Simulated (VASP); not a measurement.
# VAs (F-43m) in VASP: single point with PBE+U

Aim: the single point of VAs with PBE+U.

All numbers are computed with VASP 6.6.1; they aren't measurements. Logs are shortened: lines on timing, memory, paths and dates and some standing lists are left out, and cuts for length are marked.

## 1. The cell of the first run

The structure is cubic, space group F-43m (No. 216). The conventional cell has a = 5.690 Å, b = 5.690 Å, c = 5.690 Å, α = 90.00°, β = 90.00°, γ = 90.00°. V (site symmetry -43m) has 4 As at 2.46 Å within 3.3 Å. As (site symmetry -43m) has 4 V at 2.46 Å within 3.3 Å.

## 2. Single point, PBE+U, collinear spin, ferromagnetic start

The input, INCAR:

```
SYSTEM = VAs
  PREC = Accurate
  ENCUT = 500
  EDIFF = 1E-6
  ISMEAR = -1
  SIGMA = 0.1
  LREAL = .FALSE.
  LASPH = .TRUE.
  NELM = 200
  ALGO = Normal
  ISIF = 2
  LWAVE = .FALSE.
  LCHARG = .FALSE.
  ISPIN = 2
  MAGMOM = 2 0
  LORBIT = 11
  LMAXMIX = 4
  LDAU = .TRUE.
  LDAUTYPE = 2
  LDAUL = 2 -1
  LDAUU = 4.23 0
  LDAUJ = 0 0
  LDAUPRINT = 1
  GGA = PE
  NBANDS = 20
  GGA_COMPAT = .FALSE.
```

The input, KPOINTS:

```
regular mesh
0
G
  7 7 7
  0 0 0
```

The input, POSCAR:

```
VAs
1.0
    0.0000000000      2.8450000000      2.8450000000
    2.8450000000      0.0000000000      2.8450000000
    2.8450000000      2.8450000000      0.0000000000
V As
1 1
Direct
    0.0000000000      0.0000000000      0.0000000000
    0.2500000000      0.2500000000      0.2500000000
```

Potentials or basis: VASP PAW PBE potentials, release 64 (V_sv, As).

Started as:

```
$ cat potpaw_PBE.64/V_sv/POTCAR potpaw_PBE.64/As/POTCAR > POTCAR
$ mpirun -np 1 vasp_std > vasp.out
```

OUTCAR:

```text
SYSTEM = VAs
   PREC = Accurate
   ENCUT = 500
   EDIFF = 1E-6
   ISMEAR = -1
   LREAL = .FALSE.
   LASPH = .TRUE.
   NELM = 200
   ISIF = 2
   ISPIN = 2
   LORBIT = 11
   GGA = PE

 ion  position               nearest neighbor table
   1  0.000  0.000  0.000-   2 2.46   2 2.46   2 2.46   2 2.46
   2  0.250  0.250  0.250-   1 2.46   1 2.46   1 2.46   1 2.46

  LATTYP: Found a face centered cubic cell.
 ALAT       =     5.6900000000

  Lattice vectors:

 A1 = (   0.0000000000,   2.8450000000,   2.8450000000)
 A2 = (   2.8450000000,   0.0000000000,   2.8450000000)
 A3 = (   2.8450000000,   2.8450000000,   0.0000000000)

Analysis of symmetry for initial positions (statically):
=====================================================================
 Subroutine PRICEL returns:
 Original cell was already a primitive cell.

 Routine SETGRP: Setting up the symmetry group for a
 face centered cubic supercell.

 Subroutine GETGRP returns: Found 24 space group operations
 (whereof 24 operations were pure point group operations)
 out of a pool of 48 trial point group operations.

The static configuration has the point symmetry T_d .

Analysis of symmetry for dynamics (positions and initial velocities):
=====================================================================
 Subroutine PRICEL returns:
 Original cell was already a primitive cell.

 Routine SETGRP: Setting up the symmetry group for a
 face centered cubic supercell.

 Subroutine GETGRP returns: Found 24 space group operations
 (whereof 24 operations were pure point group operations)
 out of a pool of 48 trial point group operations.

The dynamic configuration has the point symmetry T_d .

Analysis of structural, dynamic, and magnetic symmetry:
=====================================================================
 Subroutine PRICEL returns:
 Original cell was already a primitive cell.

 Routine SETGRP: Setting up the symmetry group for a
 face centered cubic supercell.

 Subroutine GETGRP returns: Found 24 space group operations
 (whereof 24 operations were pure point group operations)
 out of a pool of 48 trial point group operations.

The overall configuration has the point symmetry T_d .

 Subroutine INISYM returns: Found 24 space group operations
 (whereof 24 operations are pure point group operations),
 and found     1 'primitive' translations

----------------------------------------------------------------------------------------

                                     Primitive cell

  volume of cell :      46.0550

  direct lattice vectors                    reciprocal lattice vectors
     0.000000000  2.845000000  2.845000000    -0.175746924  0.175746924  0.175746924
     2.845000000  0.000000000  2.845000000     0.175746924 -0.175746924  0.175746924
     2.845000000  2.845000000  0.000000000     0.175746924  0.175746924 -0.175746924

  length of vectors
     4.023437585  4.023437585  4.023437585     0.304402602  0.304402602  0.304402602

  position of ions in fractional coordinates (direct lattice)
     0.000000000  0.000000000  0.000000000
     0.250000000  0.250000000  0.250000000

  ion indices of the primitive-cell ions
   primitive index   ion index
                 1           1
                 2           2

----------------------------------------------------------------------------------------

 KPOINTS: regular mesh

Automatic generation of k-mesh.
 Grid dimensions read from file:
 generate k-points for:    7    7    7

 Generating k-lattice:
[... 63 lines left out ...]
   ISIF   =      2    stress and relaxation
   ISYM   =      2    0-nonsym 1-usesym 2-fastsym
   POTIM  = 0.5000    time-step for ionic-motion
   TEBEG  =    0.0;   TEEND  =   0.0 temperature during run
   PSTRESS=    0.0 pullay stress
   NELECT =      18.0000    total number of electrons
   NUPDOWN=      -1.0000    fix difference up-down
   EMIN   =  10.00;   EMAX   =-10.00  energy-range for DOS
   EFERMI =   0.00;   METHOD = LEGACY
   ISMEAR =    -1;   SIGMA  =   0.10  broadening in eV -4-tet -1-fermi 0-gaus
   EFERMI_NEDOS =   21; number of points for ismear=-14 and -15
   IALGO  =     38    algorithm
   IMIX   =      4    mixing-type and parameters
     AMIX     =   0.40;   BMIX     =  1.00
     AMIX_MAG =   1.60;   BMIX_MAG =  1.00
  volume/ion in A,a.u.               =      23.03       155.40
  Fermi-wavevector in a.u.,A,eV,Ry     =   1.196943  2.261894 19.492687  1.432672
  Thomas-Fermi vector in A             =   2.332870
   LORBIT       =     11    0 simple, 1 ext, 2 COOP (PROOUT), +10 PAW based schemes
 LDA+U is selected, type is set to LDAUTYPE =  2
   angular momentum for each species LDAUL =     2   -1
   U (eV)           for each species LDAUU =   4.2  0.0
   J (eV)           for each species LDAUJ =   0.0  0.0
   GGA     = PE    functional components
   LHFCALC =     F    Hartree Fock is set to
   AEXX    =    0.0000 exact exchange contribution
   IVDW    =     0    specifies the selected vdW correction
   LEPSILON=     F    determine dielectric tensor
   LRPA    =     F    only Hartree local field effects (RPA)
 spin polarized calculation
  energy-cutoff  :      500.00
  volume of cell :       46.06
 maximum number of plane-waves:      1211
 NGX is ok and might be reduce to    30
   NGX = 15   NGY = 15   NGZ = 15

atom =   1  type =  1  l = 2

 onsite density matrix

spin component  1

  0.2737 -0.0000 -0.0000 -0.0000  0.0000
 -0.0000  0.2737  0.0000 -0.0000 -0.0000
 -0.0000  0.0000  0.8636 -0.0000  0.0000
 -0.0000 -0.0000 -0.0000  0.2737 -0.0000
  0.0000 -0.0000  0.0000 -0.0000  0.8636

spin component  2

  0.1212 -0.0000 -0.0000  0.0000 -0.0000
 -0.0000  0.1212  0.0000  0.0000 -0.0000
 -0.0000  0.0000  0.0316 -0.0000  0.0000
  0.0000  0.0000 -0.0000  0.1212  0.0000
 -0.0000 -0.0000  0.0000  0.0000  0.0316

 occupancies and eigenvectors

  o =  0.0316  v =  0.0000  0.0000  0.0000  0.0000  0.0000  0.0000  0.0000  0.1980 -0.0000 -0.9802      0.0000  0.0000  0.0000  0.0000  0.0000  0.0000  0.0000  0.0000  0.0000  0.0000
  o =  0.0316  v =  0.0000  0.0000  0.0000  0.0000  0.0000  0.0000  0.0000 -0.9802  0.0000 -0.1980      0.0000  0.0000  0.0000  0.0000  0.0000  0.0000  0.0000  0.0000  0.0000  0.0000
  o =  0.1212  v =  0.0000  0.0000  0.0000  0.0000  0.0000  0.0000 -0.4359 -0.0000 -0.9000  0.0000      0.0000  0.0000  0.0000  0.0000  0.0000  0.0000  0.0000  0.0000  0.0000  0.0000
  o =  0.1212  v =  0.0000  0.0000  0.0000  0.0000  0.0000  0.0000 -0.9000 -0.0000  0.4359 -0.0000      0.0000  0.0000  0.0000  0.0000  0.0000  0.0000  0.0000  0.0000  0.0000  0.0000
  o =  0.1212  v =  0.0000  0.0000  0.0000  0.0000  0.0000  1.0000  0.0000  0.0000  0.0000  0.0000      0.0000  0.0000  0.0000  0.0000  0.0000  0.0000  0.0000  0.0000  0.0000  0.0000
  o =  0.2737  v =  0.0000  0.9979  0.0000  0.0648 -0.0000  0.0000  0.0000  0.0000  0.0000  0.0000      0.0000  0.0000  0.0000  0.0000  0.0000  0.0000  0.0000  0.0000  0.0000  0.0000
  o =  0.2737  v =  0.0000  0.0648  0.0000 -0.9979 -0.0000  0.0000  0.0000  0.0000  0.0000  0.0000      0.0000  0.0000  0.0000  0.0000  0.0000  0.0000  0.0000  0.0000  0.0000  0.0000
  o =  0.2737  v =  1.0000  0.0000  0.0000  0.0000  0.0000  0.0000  0.0000  0.0000  0.0000  0.0000      0.0000  0.0000  0.0000  0.0000  0.0000  0.0000  0.0000  0.0000  0.0000  0.0000
  o =  0.8636  v =  0.0000  0.0000 -0.9246  0.0000  0.3809  0.0000  0.0000  0.0000  0.0000  0.0000      0.0000  0.0000  0.0000  0.0000  0.0000  0.0000  0.0000  0.0000  0.0000  0.0000
  o =  0.8636  v =  0.0000 -0.0000  0.3809  0.0000  0.9246  0.0000  0.0000  0.0000  0.0000  0.0000      0.0000  0.0000  0.0000  0.0000  0.0000  0.0000  0.0000  0.0000  0.0000  0.0000

 number of electron      18.0000003 magnetization       2.0032436

 Free energy of the ion-electron system (eV)
  ---------------------------------------------------
  ext. energy  EPLUGINS =         0.00000000
  ---------------------------------------------------
  free energy    TOTEN  =       -10.29216674 eV

  energy without entropy =      -10.28133188  energy(sigma->0) =      -10.28674931

 E-fermi :   3.7227     XC(G=0):  -9.5618

 val. band max:        3.4469897209   @ k =  -0.2857   0.4286   0.1429
 cond. band min:       3.8751443039   @ k =  -0.4286   0.4286   0.0000
 fundamental gap:      0.4281545830
 Fermi energy:         3.7226837225

 spin component 1

 k-point     1 :       0.0000    0.0000    0.0000
  band No.  band energies     occupation
      1     -61.1007      1.00000
      2     -34.9536      1.00000
      3     -34.9535      1.00000
      4     -34.9534      1.00000
      5      -6.8060      1.00000
      6       1.8799      1.00000
[... 436 lines left out ...]
      6       0.3894      1.00000
[... 12 lines left out ...]
     19      17.8789      0.00000
     20      20.3415      0.00000
 Fermi energy:         3.7226837225

 spin component 2

 k-point     1 :       0.0000    0.0000    0.0000
  band No.  band energies     occupation
      1     -59.0068      1.00000
      2     -32.8791      1.00000
      3     -32.8791      1.00000
      4     -32.8791      1.00000
      5      -6.8816      1.00000
      6       2.9208      0.99967
[... 449 lines left out ...]
     19      18.4377      0.00000
     20      20.5028      0.00000

------------------------ aborting loop because EDIFF is reached ----------------------------------------

  FORCE on cell =-STRESS in cart. coord.  units (eV):
  Direction    XX          YY          ZZ          XY          YZ          ZX
  --------------------------------------------------------------------------------------
  -------------------------------------------------------------------------------------
  Total        2.2974554      2.2974554      2.2974554     -0.0000000     -0.0000000      0.0000000
  in kB       79.9246731     79.9246731     79.9246731     -0.0000000     -0.0000000      0.0000000
  external PRESSURE =      79.9246731 kB  Pullay stress =       0.0000000 kB

 VOLUME and BASIS-vectors are now :
 -----------------------------------------------------------------------------
  energy-cutoff  :      500.00
  volume of cell :       46.06
      direct lattice vectors                 reciprocal lattice vectors
     0.000000000  2.845000000  2.845000000    -0.175746924  0.175746924  0.175746924
     2.845000000  0.000000000  2.845000000     0.175746924 -0.175746924  0.175746924
     2.845000000  2.845000000  0.000000000     0.175746924  0.175746924 -0.175746924

 POSITION                                       TOTAL-FORCE (eV/Angst)
 -----------------------------------------------------------------------------------
      0.00000      0.00000      0.00000         0.000000      0.000000      0.000000
      1.42250      1.42250      1.42250        -0.000000     -0.000000     -0.000000
 -----------------------------------------------------------------------------------
    total drift:                                0.000000      0.000000      0.000000

  FREE ENERGIE OF THE ION-ELECTRON SYSTEM (eV)
  ---------------------------------------------------
  free  energy   TOTEN  =       -10.2921667449 eV

  energy  without entropy=      -10.2813318786  energy(sigma->0) =      -10.28674931

 total charge

# of ion       s       p       d       tot
------------------------------------------
    1        2.258   6.152   2.954  11.364
    2        1.211   1.723   0.024   2.958
--------------------------------------------------
tot          3.469   7.876   2.977  14.322

 magnetization (x)

# of ion       s       p       d       tot
------------------------------------------
    1        0.024   0.004   2.112   2.141
    2       -0.018  -0.156   0.015  -0.160
--------------------------------------------------
tot          0.007  -0.152   2.127   1.981
```

It took 53 s on 1 thread of Intel Xeon (Emerald Rapids), shared host; peak memory 0.2 GiB.

What came out:

```yaml
Free_energy: -10.2922 eV
Pressure: 8.0 GPa
Band_gap_on_the_k_mesh: 0.43 eV (least direct gap 0.53 eV)
Net_moment: 2.00 μB per cell
Site_moments: V +2.14; As -0.16 μB
Valence_electrons_inside_the_program's_atomic_spheres: V 11.36; As 2.96
```

Eigenvalues of the final occupation matrices:
```csv
site,spin,trace,eigenvalues
site 1 d,1,2.55,0.27 0.27 0.27 0.86 0.86
site 1 d,2,0.43,0.03 0.03 0.12 0.12 0.12
```

Caveat: the cell stands under pressure; an odd mesh through Γ misses points on the zone boundary, where band edges can lie; the U is typed as a test and isn't derived for this compound.
